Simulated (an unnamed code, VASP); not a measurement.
# Cross-check of TaSeS (1T-TaSSe bilayer, like faces together) between VASP and the unnamed code, part 2 of 2

Aim: how closely do two programs agree when they are given the same cell, functional and k mesh?  The structure shown is the end of the unnamed-code relaxation below.

VASP 6.6.1 and the unnamed code.

So far: Starting point; the unnamed code: relaxation, PBE with D3(BJ).

### 3. VASP: single point, PBE with D3(BJ)

Level of this step: PBE with D3(BJ), zero-moment start; plane waves and PAW (Se, Ta_pv, S) (VASP).

The same cell, functional, mesh and smearing now go to VASP, with its own data sets and cutoff.

Lines of VASP's logs that name or quote its potential files are left out.

Contents of INCAR:

```
SYSTEM = TaSeS
PREC = Accurate
ENCUT = 400
EDIFF = 1E-06
NELM = 100
ISMEAR = -1
SIGMA = 0.05
LREAL = .FALSE.
ALGO = Normal
GGA = PE
IVDW = 12
NBANDS = 32
ISPIN = 2
MAGMOM = 0 0 -0 -0 -0 -0
LASPH = .TRUE.
LMAXMIX = 4
LORBIT = 11
LWAVE = .FALSE.
LCHARG = .FALSE.
KPAR = 2
ISIF = 0
LDIPOL = .TRUE.
IDIPOL = 3
DIPOL = 0.5 0.5 0.5
LVHAR = .TRUE.
```

Contents of POSCAR:

```
TaSeS
1.0
    3.3925264227      0.0000000000      0.0000000000
   -1.6962632114      2.9380140651      0.0000000000
    0.0000000000      0.0000000000     51.4490768303
Se Ta S
2 2 2
Direct
    0.6666666667      0.3333333333      0.4103598635
    0.0000000000      0.0000000000      0.5896489484
    0.0000000000      0.0000000000      0.4435416081
    0.3333333333      0.6666666667      0.5564721737
    0.3333333333      0.6666666667      0.4726618409
    0.6666666667      0.3333333333      0.5273155654
```

Contents of KPOINTS:

```
Automatic mesh
0
Gamma
12 12 1
0 0 0
```

The projector-augmented-wave data sets are Se, Ta_pv and S (PBE family, release 64).

The run is started by

```bash
$ mpirun -np 2 vasp_std
```

Numbers of over 12 decimals in the logs are rounded to 6 here.

The program printed:

```text
[banner, memory and clock lines left out]
running    2 mpi-ranks, on    1 nodes
 distrk:  each k-point on    1 cores,    2 groups
 distr:  one band on    1 cores,    1 groups

 POSCAR found type information on POSCAR SeTaS
 POSCAR found :  3 types and       6 ions
 LDA part: xc-table for (Slater+PW92), standard interpolation
|                                                                             |
|           W    W    AA    RRRRR   N    N  II  N    N   GGGG   !!!           |
|           W    W   A  A   R    R  NN   N  II  NN   N  G    G  !!!           |
|           W    W  A    A  R    R  N N  N  II  N N  N  G       !!!           |
|           W WW W  AAAAAA  RRRRR   N  N N  II  N  N N  G  GGG   !            |
|           WW  WW  A    A  R   R   N   NN  II  N   NN  G    G                |
|           W    W  A    A  R    R  N    N  II  N    N   GGGG   !!!           |
|                                                                             |
|     One of the lattice vectors is very long (>50 A), but AMIN is rather     |
|     large. This can spoil convergence since charge sloshing might occur     |
|     along the long lattice vector. If problems with convergence are         |
|     observed, try to decrease AMIN to a smaller value (e.g. 0.01).          |
|     Note: This warning only applies if the self-consistency cycle is        |
|     used.                                                                   |
|                                                                             |

 POSCAR, INCAR and KPOINTS ok, starting setup
 FFT: planning ... GRIDC
 FFT: planning ... GRID_SOFT
 FFT: planning ... GRID
 WAVECAR not read
 entering main loop
       N       E                     dE             d eps       ncg     rms          rms(c)
DAV:   1     0.296076028506E+03    0.29608E+03   -0.17719E+04  3040   0.873E+02
DAV:   2    -0.903922889219E+01   -0.30512E+03   -0.29354E+03  3448   0.204E+02
DAV:   3    -0.458956227213E+02   -0.36856E+02   -0.36315E+02  3072   0.694E+01
DAV:   4    -0.469600653356E+02   -0.10644E+01   -0.10549E+01  3216   0.137E+01
DAV:   5    -0.469892775136E+02   -0.29212E-01   -0.29148E-01  3296   0.212E+00    0.251E+01
DAV:   6    -0.445446654806E+02    0.24446E+01   -0.80357E+00  2968   0.156E+01    0.128E+01
DAV:   7    -0.448681120395E+02   -0.32345E+00   -0.46874E+00  3056   0.921E+00    0.469E+00
DAV:   8    -0.529990637381E+02   -0.81310E+01   -0.42443E+01  3352   0.205E+01    0.121E+01
DAV:   9    -0.442890378532E+02    0.87100E+01   -0.54162E+01  3672   0.147E+01    0.200E+00
DAV:  10    -0.442825172393E+02    0.65206E-02   -0.13329E+00  2920   0.392E+00    0.102E+00
DAV:  11    -0.442611465368E+02    0.21371E-01   -0.13354E-01  3144   0.166E+00    0.628E-01
DAV:  12    -0.442608781125E+02    0.26842E-03   -0.18152E-02  3040   0.573E-01    0.393E-01
DAV:  13    -0.442549366904E+02    0.59414E-02   -0.95387E-03  3168   0.393E-01    0.224E-01
DAV:  14    -0.442523964873E+02    0.25402E-02   -0.91668E-03  3208   0.409E-01    0.819E-02
[...]
DAV:  23    -0.442527341748E+02   -0.18932E-04   -0.78757E-07  2056   0.476E-03    0.682E-03
DAV:  24    -0.442527711074E+02   -0.36933E-04   -0.28108E-06  2544   0.656E-03    0.278E-03
DAV:  25    -0.442527752889E+02   -0.41815E-05   -0.37670E-07  2000   0.277E-03    0.234E-03
DAV:  26    -0.442527774352E+02   -0.21462E-05   -0.10190E-07  1920   0.125E-03    0.204E-03
DAV:  27    -0.442527891811E+02   -0.11746E-04   -0.26551E-07  2096   0.207E-03    0.131E-03
DAV:  28    -0.442527989794E+02   -0.97983E-05   -0.28663E-07  1968   0.245E-03    0.113E-03
DAV:  29    -0.442528016139E+02   -0.26346E-05   -0.11771E-07  1904   0.137E-03    0.119E-03
DAV:  30    -0.442528021691E+02   -0.55522E-06   -0.25212E-08  1712   0.827E-04
   1 F= -.46431284E+02 E0= -.46417190E+02  d E =-.281890E-01  mag=    -0.0000
```

From OUTCAR (step 3):

```text
ion  position               nearest neighbor table
   1  0.667  0.333  0.410-   3 2.60   3 2.60   3 2.60
   2  0.000  0.000  0.590-   4 2.60   4 2.60   4 2.60
   3  0.000  0.000  0.444-   5 2.47   5 2.47   5 2.47   1 2.60   1 2.60   1 2.60
   4  0.333  0.667  0.556-   6 2.47   6 2.47   6 2.47   2 2.60   2 2.60   2 2.60
   5  0.333  0.667  0.473-   3 2.47   3 2.47   3 2.47
   6  0.667  0.333  0.527-   4 2.47   4 2.47   4 2.47

  LATTYP: Found a hexagonal cell.
 ALAT       =     3.3925264227
 C/A-ratio  =    15.1654166895

 Subroutine GETGRP returns: Found  6 space group operations
 (whereof  6 operations were pure point group operations)

The static configuration has the point symmetry C_3v.

 Found     19 irreducible k-points:

   k-points           NKPTS =     19   k-points in BZ     NKDIM =     19   number of bands    NBANDS=     32

   dimension x,y,z NGX =    24 NGY =   24 NGZ =  336
   dimension x,y,z NGXF=    48 NGYF=   48 NGZF=  672

   ENCUT  =  400.0 eV  29.40 Ry    5.42 a.u.   5.53  5.53 83.90*2*pi/ulx,y,z

   NELECT =      46.0000    total number of electrons

 k-points in reciprocal lattice and weights: Automatic mesh
   0.00000000  0.00000000  0.00000000       0.007
   0.08333333 -0.00000000  0.00000000       0.042
   0.16666667 -0.00000000  0.00000000       0.042
   0.25000000  0.00000000  0.00000000       0.042
   0.33333333 -0.00000000  0.00000000       0.042
   0.41666667 -0.00000000  0.00000000       0.042
   0.50000000  0.00000000  0.00000000       0.021
   0.08333333  0.08333333  0.00000000       0.042
   0.16666667  0.08333333  0.00000000       0.083
[...]
0.33333333  0.25000000  0.00000000       0.083
   0.33333333  0.33333333  0.00000000       0.014

 dipolmoment           0.000000      0.000000      0.000939 electrons x Angstroem

 average (electrostatic) potential at core
       1 -60.8284       2 -60.8134       3 -46.0119       4 -45.9970       5 -94.2535
       6 -94.2429

 E-fermi :  -2.2626

 spin component 1
 k-point     1 :       0.0000    0.0000    0.0000
  band No.  band energies     occupation
    ...
     18      -4.4425      1.00000
     19      -2.5597      0.99738
     20      -2.5597      0.99738
     21      -2.4686      0.98400
     22      -2.4686      0.98400
     23      -2.2085      0.25317
     24      -2.0861      0.02844
     25      -2.0861      0.02844
     26      -2.0673      0.01971
     27      -2.0673      0.01971
    ...

 k-point     2 :       0.0833   -0.0000    0.0000
  band No.  band energies     occupation
    ...
     18      -4.2890      1.00000
     19      -3.5008      1.00000
     20      -3.4132      1.00000
     21      -3.0573      1.00000
     22      -2.9776      1.00000
     23      -2.2194      0.29633
     24      -2.0131      0.00676
     25      -1.6337      0.00000
     26      -1.5837      0.00000
     27      -1.5372      0.00000
    ...

 k-point     3 :       0.1667   -0.0000    0.0000
  band No.  band energies     occupation
    ...
     20      -4.0660      1.00000
     21      -3.5879      1.00000
     22      -3.5148      1.00000
     23      -2.4263      0.96352
     24      -2.3162      0.74480
     25      -1.2648      0.00000
     26      -1.0227      0.00000
     27      -0.9624      0.00000
     28      -0.8373      0.00000
     29       0.9062      0.00000
    ...

 k-point     4 :       0.2500    0.0000    0.0000
  band No.  band energies     occupation
    ...
     20      -4.2914      1.00000
     21      -3.8877      1.00000
     22      -3.8166      1.00000
     23      -2.8365      0.99999
     24      -2.7551      0.99995
     25      -0.8861      0.00000
     26      -0.6269      0.00000
     27      -0.5939      0.00000
     28      -0.5480      0.00000
     29       1.0445      0.00000
    ...

 k-point     5 :       0.3333   -0.0000    0.0000
  band No.  band energies     occupation
    ...
     20      -4.7027      1.00000
     21      -3.9649      1.00000
     22      -3.8750      1.00000
     23      -3.2034      1.00000
     24      -3.0885      1.00000
     25      -0.3848      0.00000
     26      -0.2916      0.00000
     27      -0.2269      0.00000
     28      -0.1701      0.00000
     29       1.7069      0.00000
    ...

 k-point     6 :       0.4167   -0.0000    0.0000
  band No.  band energies     occupation
    ...
     20      -4.9598      1.00000
     21      -3.9540      1.00000
     22      -3.8362      1.00000
     23      -3.3806      1.00000
     24      -3.2936      1.00000
     25       0.0285      0.00000
     26       0.0584      0.00000
     27       0.2402      0.00000
     28       0.3715      0.00000
     29       1.9367      0.00000
    ...

 Edisp (eV)   -2.17848

  energy-cutoff  :      400.00
  volume of cell :      512.81
      direct lattice vectors                 reciprocal lattice vectors
     3.392526423  0.000000000  0.000000000     0.294765575  0.170182984  0.000000000
    -1.696263211  2.938014065  0.000000000     0.000000000  0.340365968  0.000000000
     0.000000000  0.000000000 51.449076830     0.000000000  0.000000000  0.019436695

 POSITION                                       TOTAL-FORCE (eV/Angst)
 -----------------------------------------------------------------------------------
      1.69626      0.97934     21.11264        -0.000000     -0.000000     -0.029876
      0.00000      0.00000     30.33689        -0.000000     -0.000000      0.029491
      0.00000      0.00000     22.81981        -0.000000      0.000000      0.024807
     -0.00000      1.95868     28.62998         0.000000     -0.000000     -0.024853
     -0.00000      1.95868     24.31802         0.000000      0.000000      0.006103
      1.69626      0.97934     27.12990         0.000000      0.000000     -0.005672
 -----------------------------------------------------------------------------------
    total drift:                               -0.000000      0.000000     -0.000140

  FREE ENERGIE OF THE ION-ELECTRON SYSTEM (eV)
  ---------------------------------------------------
  free  energy   TOTEN  =       -46.4312843302 eV

  energy  without entropy=      -46.4030952821  energy(sigma->0) =      -46.41718981

 vacuum level on the upper side and lower side of the slab         2.358         2.341

 total charge
# of ion       s       p       d       tot
------------------------------------------
    1        1.474   2.366   0.055   3.895
    2        1.474   2.366   0.055   3.895
    3        0.301   6.199   2.285   8.785
    4        0.301   6.199   2.284   8.784
    5        1.355   2.376   0.000   3.730
    6        1.354   2.377   0.000   3.731
--------------------------------------------------
tot          6.260  21.881   4.680  32.821

 magnetization (x)
# of ion       s       p       d       tot
------------------------------------------
    1        0.000   0.000  -0.000   0.000
    2       -0.000   0.000  -0.000  -0.000
    3       -0.000  -0.000  -0.000  -0.000
    4       -0.000  -0.000  -0.000  -0.000
    5        0.000  -0.000   0.000  -0.000
    6       -0.000  -0.000   0.000  -0.000
--------------------------------------------------
tot         -0.000   0.000  -0.000  -0.000

[... 1 further part left out ...]
```

### 4. Comparison

Known differences besides the PAW data sets themselves: the unnamed code cuts the interaction across the vacuum, VASP repeats the sheet with a dipole correction; the data sets hold 70 valence electrons in the unnamed code (default PAW (the set named soft_2) files) and 46 in VASP; the cutoff is 420 eV in the unnamed code and 400 eV in VASP. Total energies have different zeros and are not compared.

At this near-relaxed geometry the largest component of a force difference is 32 meV/Å.

### 5. Looking for the cause

The difference is large enough to ask for its cause, so further runs change the set-up of one program at a time, as the table lists.

```tsv
run	r.m.s. force difference (meV/Å)
as above	13
VASP with the data sets Se_GW, Ta_sv_GW and S_GW and a cutoff of 520 eV	6.6
VASP with the data sets Se, Ta_pv and S_h and a cutoff of 650 eV	13
```

### 6. Results

- r.m.s. force difference (single point, PBE with D3(BJ)): 13 meV/Å

The r.m.s. force difference is 13 meV/Å (single point, PBE with D3(BJ)), beyond the 12 meV/Å picked in this series as the mark of a large difference. For single point, PBE with D3(BJ): VASP with the data sets Se_GW, Ta_sv_GW and S_GW and a cutoff of 520 eV cuts the r.m.s. force difference from 13 to 6.6 meV/Å; whether that points to the cause isn't shown. Differences of this kind measure data sets and numerical settings, not the functional's error against experiment.

[Lines on the potential files, build, host, timing and source positions are cut from VASP's logs without a mark.]

[Logs are printed without paths, hosts, clocks, repeated set-up lines and the standing remarks that a program may print on its own settings, such as how far it seeks lower states.]

[Hosts, paths, dates, database ids (printed as entryN), source tags and the programs' standing remarks are cut or masked in the printed files.]
